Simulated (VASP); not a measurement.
# ScMo (Pm-3m) in VASP: further runs

ScMo is run at these levels: PBEsol; tasks: single point, relaxation of cell and atoms.

All numbers are computed with VASP 6.6.1; they aren't measurements. Logs are shortened: lines on timing, memory, paths and dates and some standing lists are left out, and cuts for length are marked.

## (1) The cell of the first run

Symmetry: Pm-3m, No. 221, cubic system. Conventional cell: a = 3.287 Å, b = 3.287 Å, c = 3.287 Å, α = 90.00°, β = 90.00°, γ = 90.00°. Sc (site symmetry m-3m) has 8 Mo at 2.85 Å and 6 Sc at 3.29 Å within 3.8 Å. Mo (site symmetry m-3m) has 8 Sc at 2.85 Å and 6 Mo at 3.29 Å within 3.8 Å.

## (2) Single point, PBEsol

File INCAR:

```
PREC     = Accurate       # precision mode
ENCUT    = 520            # plane-wave cutoff, eV
EDIFF    = 1E-6           # SCF threshold, eV
ISMEAR   = -1             # smearing method
SIGMA    = 0.05           # smearing width, eV
LREAL    = False          # projectors in reciprocal space
LASPH    = True           # aspherical terms in the spheres
NELM     = 80             # most SCF steps
ALGO     = Normal         # electronic algorithm
ISIF     = 2              # what is computed and relaxed
LWAVE    = False          # write WAVECAR
LCHARG   = False          # write CHGCAR
GGA      = PS             # functional
NBANDS   = 20             # bands
```

File KPOINTS:

```
regular mesh
0
Gamma
  8 8 8
```

File POSCAR:

```
ScMo
1.0
    3.2868060685      0.0000000000      0.0000000000
    0.0000000000      3.2868060685      0.0000000000
    0.0000000000      0.0000000000      3.2868060685
Sc Mo
1 1
Direct
    0.0000000000      0.0000000000      0.0000000000
    0.5000000000      0.5000000000      0.5000000000
```

Potentials or basis: VASP PAW PBE potentials, release 64 (Sc_sv, Mo_sv).

The run is started by

```
cat potpaw_PBE.64/Sc_sv/POTCAR potpaw_PBE.64/Mo_sv/POTCAR > POTCAR
mpirun -np 1 vasp_std > vasp.out
```

OUTCAR:

```text
PREC = Accurate
   ENCUT = 520
   EDIFF = 1E-6
   ISMEAR = -1
   LREAL = False
   LASPH = True
   NELM = 80
   ISIF = 2
   GGA = PS

 ion  position               nearest neighbor table
   1  0.000  0.000  0.000-   2 2.85   2 2.85   2 2.85   2 2.85   2 2.85   2 2.85   2 2.85   2 2.85

   2  0.500  0.500  0.500-   1 2.85   1 2.85   1 2.85   1 2.85   1 2.85   1 2.85   1 2.85   1 2.85

  LATTYP: Found a simple cubic cell.
 ALAT       =     3.2868060685

  Lattice vectors:

 A1 = (   3.2868060685,   0.0000000000,   0.0000000000)
 A2 = (   0.0000000000,   3.2868060685,   0.0000000000)
 A3 = (   0.0000000000,   0.0000000000,   3.2868060685)

Analysis of symmetry for initial positions (statically):
=====================================================================
 Subroutine PRICEL returns:
 Original cell was already a primitive cell.

 Routine SETGRP: Setting up the symmetry group for a
 simple cubic supercell.

 Subroutine GETGRP returns: Found 48 space group operations
 (whereof 48 operations were pure point group operations)
 out of a pool of 48 trial point group operations.

The static configuration has the point symmetry O_h .

Analysis of symmetry for dynamics (positions and initial velocities):
=====================================================================
 Subroutine PRICEL returns:
 Original cell was already a primitive cell.

 Routine SETGRP: Setting up the symmetry group for a
 simple cubic supercell.

 Subroutine GETGRP returns: Found 48 space group operations
 (whereof 48 operations were pure point group operations)
 out of a pool of 48 trial point group operations.

The dynamic configuration has the point symmetry O_h .

 Subroutine INISYM returns: Found 48 space group operations
 (whereof 48 operations are pure point group operations),
 and found     1 'primitive' translations

----------------------------------------------------------------------------------------

                                     Primitive cell

  volume of cell :      35.5077

  direct lattice vectors                    reciprocal lattice vectors
     3.286806068  0.000000000  0.000000000     0.304246730  0.000000000  0.000000000
     0.000000000  3.286806068  0.000000000     0.000000000  0.304246730  0.000000000
     0.000000000  0.000000000  3.286806068     0.000000000  0.000000000  0.304246730

  length of vectors
     3.286806068  3.286806068  3.286806068     0.304246730  0.304246730  0.304246730

  position of ions in fractional coordinates (direct lattice)
     0.000000000  0.000000000  0.000000000
     0.500000000  0.500000000  0.500000000

  ion indices of the primitive-cell ions
   primitive index   ion index
                 1           1
                 2           2

----------------------------------------------------------------------------------------

 KPOINTS: regular mesh

Automatic generation of k-mesh.
 Grid dimensions read from file:
 generate k-points for:    8    8    8

 Generating k-lattice:

  Cartesian coordinates                     Fractional coordinates (reciprocal lattice)
     0.038030841  0.000000000  0.000000000     0.125000000  0.000000000  0.000000000
     0.000000000  0.038030841  0.000000000     0.000000000  0.125000000  0.000000000
     0.000000000  0.000000000  0.038030841     0.000000000  0.000000000  0.125000000

  Length of vectors
     0.038030841  0.038030841  0.038030841

  Shift w.r.t. Gamma in fractional coordinates (k-lattice)
     0.000000000  0.000000000  0.000000000

 Subroutine IBZKPT returns following result:
 ===========================================

 Found     35 irreducible k-points:

 Following reciprocal coordinates:
            Coordinates               Weight
  0.000000  0.000000  0.000000      1.000000
  0.125000  0.000000  0.000000      6.000000
  0.250000  0.000000  0.000000      6.000000
  0.375000  0.000000  0.000000      6.000000
  0.500000  0.000000  0.000000      3.000000
  0.125000  0.125000  0.000000     12.000000
[... 16 lines left out ...]
  0.375000  0.375000  0.125000     24.000000
  0.500000  0.375000  0.125000     24.000000
 [... further k-points ...]
   k-points           NKPTS =     35   k-points in BZ     NKDIM =     35   number of bands    NBANDS=     20
   number of dos      NEDOS =    301   number of ions     NIONS =      2
   total plane-waves  NPLWV =  13824
   dimension x,y,z NGX =    24 NGY =   24 NGZ =   24
   dimension x,y,z NGXF=    48 NGYF=   48 NGZF=   48
   ions per type =               1   1
   NGX,Y,Z   is equivalent  to a cutoff of  12.14, 12.14, 12.14 a.u.
   NGXF,Y,Z  is equivalent  to a cutoff of  24.28, 24.28, 24.28 a.u.
 SYSTEM =  unknown system
   PREC   = accura    normal or accurate (medium, high low for compatibility)
   ISTART =      0    job   : 0-new  1-cont  2-samecut
   ICHARG =      2    charge: 1-file 2-atom 10-const
   ISPIN  =      1    spin polarized calculation?
   LNONCOLLINEAR =      F non collinear calculations
   LSORBIT =      F    spin-orbit coupling
   LASPH  =      T    aspherical Exc in radial PAW
   ENCUT  =  520.0 eV  38.22 Ry    6.18 a.u.   6.11  6.11  6.11*2*pi/ulx,y,z
   NELM   =     80;   NELMIN=  2; NELMDL= -5     # of ELM steps
   EDIFF  = 0.1E-05   stopping-criterion for ELM
   LREAL  =      F    real-space projection
   EDIFFG = 0.1E-04   stopping-criterion for IOM
   NSW    =      0    number of steps for IOM
   IBRION =     -1    ionic relax: 0-MD 1-quasi-New 2-CG
   NFREE  =      0    steps in history (QN), initial steepest desc. (CG)
   ISIF   =      2    stress and relaxation
   ISYM   =      2    0-nonsym 1-usesym 2-fastsym
   POTIM  = 0.5000    time-step for ionic-motion
   TEBEG  =    0.0;   TEEND  =   0.0 temperature during run
   PSTRESS=    0.0 pullay stress
   NELECT =      25.0000    total number of electrons
   NUPDOWN=      -1.0000    fix difference up-down
   EMIN   =  10.00;   EMAX   =-10.00  energy-range for DOS
   EFERMI =   0.00;   METHOD = LEGACY
   ISMEAR =    -1;   SIGMA  =   0.05  broadening in eV -4-tet -1-fermi 0-gaus
   EFERMI_NEDOS =   21; number of points for ismear=-14 and -15
   IALGO  =     38    algorithm
   IMIX   =      4    mixing-type and parameters
     AMIX     =   0.40;   BMIX     =  1.00
     AMIX_MAG =   1.60;   BMIX_MAG =  1.00
  volume/ion in A,a.u.               =      17.75       119.81
  Fermi-wavevector in a.u.,A,eV,Ry     =   1.456400  2.752197 28.859342  2.121102
  Thomas-Fermi vector in A             =   2.573323
   LORBIT       =      0    0 simple, 1 ext, 2 COOP (PROOUT), +10 PAW based schemes
   GGA     = PS    functional components
   LHFCALC =     F    Hartree Fock is set to
   AEXX    =    0.0000 exact exchange contribution
   IVDW    =     0    specifies the selected vdW correction
   LEPSILON=     F    determine dielectric tensor
   LRPA    =     F    only Hartree local field effects (RPA)
 non-spin polarized calculation
  energy-cutoff  :      520.00
  volume of cell :       35.51
 maximum number of plane-waves:       972
   NGX = 13   NGY = 13   NGZ = 13

 number of electron      24.9999994 magnetization

 Free energy of the ion-electron system (eV)
  ---------------------------------------------------
  ext. energy  EPLUGINS =         0.00000000
  ---------------------------------------------------
  free energy    TOTEN  =       -17.57570392 eV

  energy without entropy =      -17.53037237  energy(sigma->0) =      -17.55303815

 E-fermi :   7.6650     XC(G=0): -12.1009

 val. band max:        7.6646971349   @ k =   0.3750   0.1250   0.0000
 cond. band min:       7.6886882284   @ k =   0.3750   0.2500   0.1250
 fundamental gap:      0.0239910935
 Fermi energy:         7.6649584013

 k-point     1 :       0.0000    0.0000    0.0000
  band No.  band energies     occupation
      1     -52.4222      2.00000
      2     -40.2725      2.00000
      3     -26.4941      2.00000
      4     -26.4941      2.00000
      5     -26.4941      2.00000
      6     -18.9483      2.00000
[... 12 lines left out ...]
     19      13.1098      0.00000
     20      16.6026      0.00000

 k-point     2 :       0.1250    0.0000    0.0000
  band No.  band energies     occupation
      1     -52.4203      2.00000
      2     -40.2704      2.00000
      3     -26.5168      2.00000
      4     -26.4905      2.00000
      5     -26.4905      2.00000
      6     -18.9877      2.00000
[... 12 lines left out ...]
     19      12.9282      0.00000
     20      15.7814      0.00000

 k-point     3 :       0.2500    0.0000    0.0000
  band No.  band energies     occupation
      1     -52.4157      2.00000
      2     -40.2652      2.00000
      3     -26.5712      2.00000
      4     -26.4818      2.00000
      5     -26.4818      2.00000
      6     -19.0816      2.00000
[... 12 lines left out ...]
     19      12.4598      0.00000
     20      14.2284      0.00000

 k-point     4 :       0.3750    0.0000    0.0000
  band No.  band energies     occupation
      1     -52.4110      2.00000
      2     -40.2600      2.00000
      3     -26.6251      2.00000
      4     -26.4730      2.00000
      5     -26.4730      2.00000
      6     -19.1739      2.00000
[... 12 lines left out ...]
     19      11.9182      0.00000
     20      13.2601      0.00000

 k-point     5 :       0.5000    0.0000    0.0000
  band No.  band energies     occupation
      1     -52.4091      2.00000
      2     -40.2578      2.00000
      3     -26.6472      2.00000
      4     -26.4694      2.00000
      5     -26.4694      2.00000
      6     -19.2117      2.00000
[... 12 lines left out ...]
     19      11.6525      0.00000
     20      13.1331      0.00000
[... 353 lines left out ...]
      6     -19.1362      2.00000
[... 12 lines left out ...]
     19      12.5864      0.00000
     20      14.7010      0.00000

 k-point    22 :       0.5000    0.2500    0.1250
  band No.  band energies     occupation
      1     -52.4013      2.00000
      2     -40.2427      2.00000
      3     -26.6522      2.00000
      4     -26.5623      2.00000
      5     -26.4877      2.00000
      6     -19.1656      2.00000
[... 12 lines left out ...]
     19      13.1221      0.00000
     20      13.6115      0.00000

 k-point    23 :       0.3750    0.3750    0.1250
  band No.  band energies     occupation
      1     -52.3988      2.00000
      2     -40.2376      2.00000
      3     -26.6314      2.00000
      4     -26.6246      2.00000
      5     -26.4838      2.00000
      6     -19.1233      2.00000
[... 12 lines left out ...]
     19      13.1530      0.00000
     20      14.6271      0.00000

 k-point    24 :       0.5000    0.3750    0.1250
  band No.  band energies     occupation
      1     -52.3971      2.00000
      2     -40.2344      2.00000
      3     -26.6545      2.00000
      4     -26.6284      2.00000
      5     -26.4808      2.00000
      6     -19.1424      2.00000
[... 12 lines left out ...]
     19      13.8695      0.00000
     20      13.9978      0.00000

 [... further k-points ...]
[... 5 lines left out ...]
  --------------------------------------------------------------------------------------
  -------------------------------------------------------------------------------------
  Total       -0.3338930     -0.3338930     -0.3338930      0.0000000      0.0000000      0.0000000
  in kB      -15.0659208    -15.0659208    -15.0659208      0.0000000      0.0000000      0.0000000
  external PRESSURE =     -15.0659208 kB  Pullay stress =       0.0000000 kB

 VOLUME and BASIS-vectors are now :
 -----------------------------------------------------------------------------
  energy-cutoff  :      520.00
  volume of cell :       35.51
      direct lattice vectors                 reciprocal lattice vectors
     3.286806068  0.000000000  0.000000000     0.304246730  0.000000000  0.000000000
     0.000000000  3.286806068  0.000000000     0.000000000  0.304246730  0.000000000
     0.000000000  0.000000000  3.286806068     0.000000000  0.000000000  0.304246730

 POSITION                                       TOTAL-FORCE (eV/Angst)
 -----------------------------------------------------------------------------------
      0.00000      0.00000      0.00000         0.000000      0.000000      0.000000
      1.64340      1.64340      1.64340         0.000000      0.000000      0.000000
 -----------------------------------------------------------------------------------
    total drift:                                0.000000      0.000000     -0.000000

  FREE ENERGIE OF THE ION-ELECTRON SYSTEM (eV)
  ---------------------------------------------------
  free  energy   TOTEN  =       -17.5757039194 eV

  energy  without entropy=      -17.5303723733  energy(sigma->0) =      -17.55303815
```

Wall time 27 s (1 thread of Intel Xeon 8259CL, shared host); peak memory 0.15 GiB.

Results:

```
Free energy : -17.5757 eV
Pressure    : -1.5 GPa
```

Caveat: the PAW data sets were made with another functional, which shifts forces and pressure a little.

## (3) Relaxation of cell and atoms, PBEsol

This run uses another cell than the first one, of 21.62 Å³/atom, 1.218 times its volume.

File INCAR:

```
SYSTEM = ScMo
ALGO = Normal ; EDIFF = 1E-7
EDIFFG = -0.03 ; ENCUT = 600
GGA = PS ; IBRION = 2
ISIF = 3 ; ISMEAR = -1
LASPH = .True. ; LCHARG = .False.
LREAL = .False. ; LWAVE = .False.
NELM = 60 ; NSW = 80
PREC = Accurate ; SIGMA = 0.05
```

File KPOINTS:

```
k-points
0
Gamma
  7 7 7
  0 0 0
```

File POSCAR:

```
ScMo
1.0
    3.5100000000      0.0000000000      0.0000000000
    0.0000000000      3.5100000000      0.0000000000
    0.0000000000      0.0000000000      3.5100000000
Sc Mo
1 1
Direct
    0.0000000000      0.0000000000      0.0000000000
    0.5000000000      0.5000000000      0.5000000000
```

Potentials or basis: VASP PAW PBE potentials, release 64 (Sc_sv, Mo_sv).

The run is started by

```
cat potpaw_PBE.64/Sc_sv/POTCAR potpaw_PBE.64/Mo_sv/POTCAR > POTCAR
mpirun -np 1 vasp_std > vasp.out
```

It took 2.2 min on 1 thread of Intel Xeon 8259CL, shared host; peak memory 0.17 GiB.

Results (log left out):

* Free energy: -17.6466 eV
* Relaxed volume: 17.52 Å³/atom
* Relaxed cell: a = 3.272 Å, b = 3.272 Å, c = 3.272 Å, α = 90.00°, β = 90.00°, γ = 90.00°
* Space group after relaxing (to 0.05 Å): Pm-3m (No. 221)
* Energy gained by relaxing: 275.5 meV/atom
* Ionic steps: 4
* Pressure after relaxing: 0.0 GPa

Step by step:
```tsv
step	energy change (eV)	largest force (eV/Å)	pressure (GPa)	volume (Å³)
1	0.0000	0.0000	-18.06	43.24
2	-0.1371	0.0000	28.31	29.71
3	-0.5507	0.0000	-0.59	35.18
4	-0.5510	0.0000	-0.05	35.03
```

Final structure:
```
CELL_PARAMETERS angstrom
3.27201 0.00000 0.00000
0.00000 3.27201 0.00000
0.00000 0.00000 3.27201
ATOMIC_POSITIONS crystal
Sc 0.00000 0.00000 0.00000
Mo 0.50000 0.50000 0.50000
```

Levels at points of the mesh, in eV from the Fermi level:
| k point | band 9 | band 10 | band 11 | band 12 | band 13 | band 14 | band 15 | band 16 |
| --- | --- | --- | --- | --- | --- | --- | --- | --- |
| (0.00, 0.00, 0.00) | -5.79 | -3.10 | -3.10 | 0.61 | 0.61 | 0.61 | 3.61 | 3.61 |

Caveat: the volume moved by over 15 % at a fixed basis, so the end points are rough; the PAW data sets were made with another functional, which shifts forces and pressure a little.

## (4) Relaxation of cell and atoms, PBEsol

This run uses another cell than the first one, of 17.46 Å³/atom, 0.983 times its volume.

File INCAR:

```
  PREC = Accurate
  ENCUT = 600
  EDIFF = 1E-6
  ISMEAR = -1
  SIGMA = 0.05
  LREAL = F
  LASPH = T
  NELM = 80
  ALGO = Normal
  ISIF = 3
  LWAVE = F
  LCHARG = F
  GGA = PS
  IBRION = 2
  NSW = 80
  EDIFFG = -0.03
```

File KPOINTS:

```
regular mesh
0
Gamma
  8 8 8
```

File POSCAR:

```
ScMo
1.0
    3.2683867380      0.0000000000      0.0000000000
    0.0000000000      3.2683867380      0.0000000000
    0.0000000000      0.0000000000      3.2683867380
Sc Mo
1 1
Direct
    0.0000000000      0.0000000000      0.0000000000
    0.5000000000      0.5000000000      0.5000000000
```

The run is started by

```
cat potpaw_PBE.64/Sc_sv/POTCAR potpaw_PBE.64/Mo_sv/POTCAR > POTCAR
mpirun -np 1 vasp_std > vasp.out
```

Wall time 87 s (1 thread of Intel Xeon 8259CL, shared host); peak memory 0.18 GiB.

Results (log left out):

```yaml
Free_energy: -17.5780 eV
Relaxed_volume: 17.53 Å³/atom
Relaxed_cell: a = 3.273 Å, b = 3.273 Å, c = 3.273 Å, α = 90.00°, β = 90.00°, γ = 90.00°
Space_group_after_relaxing_to_0.05_Å: Pm-3m (No. 221)
Energy_gained_by_relaxing: 0.1 meV/atom
Ionic_steps: 3
Pressure_after_relaxing: 0.0 GPa
```

Step by step:
| step | energy change (eV) | largest force (eV/Å) | pressure (GPa) | volume (Å³) |
| --- | --- | --- | --- | --- |
| 1 | 0.0000 | 0.0000 | 0.56 | 34.91 |
| 2 | 0.0000 | 0.0000 | -0.51 | 35.22 |
| 3 | -0.0003 | 0.0000 | -0.01 | 35.07 |

Final structure:
```
Sc Mo
1.0
     3.27320    0.00000    0.00000
     0.00000    3.27320    0.00000
     0.00000    0.00000    3.27320
Sc Mo
1 1
Direct
  0.00000 0.00000 0.00000
  0.50000 0.50000 0.50000
```

Levels at points of the mesh, in eV from the Fermi level:
```csv
k point,band 9,band 10,band 11,band 12,band 13,band 14,band 15,band 16
"(0.00, 0.00, 0.00)",-5.78,-3.10,-3.10,0.61,0.61,0.61,3.64,3.64
"(0.50, 0.00, 0.00)",-2.91,-1.87,-1.55,0.23,0.23,0.87,1.57,2.58
"(0.50, 0.50, 0.00)",-3.23,-3.08,-1.08,-1.08,1.96,1.96,2.71,2.98
"(0.50, 0.50, 0.50)",-1.62,-1.62,-1.62,0.23,0.23,0.23,2.81,2.81
```

Caveat: the PAW data sets were made with another functional, which shifts forces and pressure a little.

## (5) Summary

```tsv
task	cell	k mesh	cutoff (eV)	gap on the mesh (eV)	pressure (GPa)	relaxed volume (Å³/atom)
single point	a = 3.287 Å, 2 atoms	8 × 8 × 8	520	none	-1.5	-
relaxation of cell and atoms	relaxed from a = 3.510 Å, 2 atoms	7 × 7 × 7	600	none	0.0	17.52
relaxation of cell and atoms	relaxed from a = 3.268 Å, 2 atoms	8 × 8 × 8	600	none	0.0	17.53
```

Alike in all rows: level PBEsol; potentials or basis VASP PAW PBE potentials, release 64 (Sc_sv, Mo_sv); no spin polarisation; smearing fermi-dirac 0.05 eV.

Caveats: the PAW data sets were made with another functional, which shifts forces and pressure a little; the volume moved by over 15 % at a fixed basis, so the end points are rough (some runs).

Absolute energies hang on the potentials; compare differences alone.
